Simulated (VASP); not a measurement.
Relaxed, unreconstructed slabs of CaSe (rock salt). Calculation: PBE GGA, VASP's PBE PAW potentials (set 64) (plane waves; VASP).

Slab and bulk use different k-meshes, so the surface energy is good to a few per cent at best.

**Question.** Order the faces (100) [12 atoms], (110) [16 atoms] by surface energy, lowest first.

**Answer.** (100) [12 atoms] (0.37 J/m²), (110) [16 atoms] (0.78 J/m²)

Runs of the series that failed, ran out of time, didn't relax or are held back are left out, and each face is given by its thickest slab.

The cell is a thin slab with vacuum, built from CaSe (rock salt).
